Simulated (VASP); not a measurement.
These are PBEsol GGA, VASP's PBE PAW potentials (set 64) (plane waves; VASP 6.6.1) values and carry that method's errors.

VASP ran on this input.

**POSCAR**
```
LaB6
1.0
  4.1309025610   0.0000000000   0.0000000000
  0.0000000000   4.1309025610   0.0000000000
  0.0000000000   0.0000000000   4.1309025610
La B
1 6
direct
  1.0000000000   0.0000000000   0.0000000000
  0.8005442491   0.5000000000   0.5000000000
  0.5000000000   0.1994557509   0.5000000000
  0.5000000000   0.8005442491   0.5000000000
  0.1994557509   0.5000000000   0.5000000000
  0.5000000000   0.5000000000   0.8005442491
  0.5000000000   0.5000000000   0.1994557509
```

INCAR:
```
SYSTEM = LaB6
PREC = Accurate
ENCUT = 620
EDIFF = 1E-6
NELM = 100
ALGO = Normal
LREAL = .FALSE.
LASPH = .TRUE.
ISMEAR = 1
SIGMA = 0.1
GGA = PS
LMAXMIX = 6
LWAVE = .FALSE.
LCHARG = .FALSE.
IBRION = 2
ISIF = 3
NSW = 40
EDIFFG = -0.02
```

**KPOINTS**
```
Automatic mesh
0
Gamma
8 8 8
0 0 0
```

POTCAR, in this order: La B (PBE.64 set). Program: vasp_std.

Question: Estimate the energy per atom (σ→0) and band gap (on the k-mesh).

Answer: 
```
Property                                                     Value
------------------------  ----------------------------------------
energy per atom (σ→0)                               -7.363 eV/atom
band gap (on the k-mesh)  none (metal, semimetal or under 0.01 eV)
```

### OSZICAR
```
...
   2 F= -.51542913E+02 E0= -.51543171E+02  d E =0.238275E-03
       N       E                     dE             d eps       ncg     rms          rms(c)
DAV:   1    -0.515432489431E+02   -0.33498E-03   -0.13539E-02  1406   0.824E-01    0.469E-02
DAV:   2    -0.515432369985E+02    0.11945E-04   -0.72290E-04  1940   0.276E-01    0.255E-02
DAV:   3    -0.515432145090E+02    0.22490E-04   -0.22167E-04  2028   0.121E-01    0.696E-03
DAV:   4    -0.515432117066E+02    0.28023E-05   -0.45097E-05  2040   0.636E-02    0.485E-03
DAV:   5    -0.515432109179E+02    0.78870E-06   -0.32485E-06  1556   0.162E-02
   3 F= -.51543211E+02 E0= -.51543465E+02  d E =-.594415E-04
```

The compound is LaB6 in the cab6 structure. This run relaxes it. Symmetry was kept, so distortions that lower it aren't found. The electron count is odd and the run is not spin-polarised, which forces a metal.
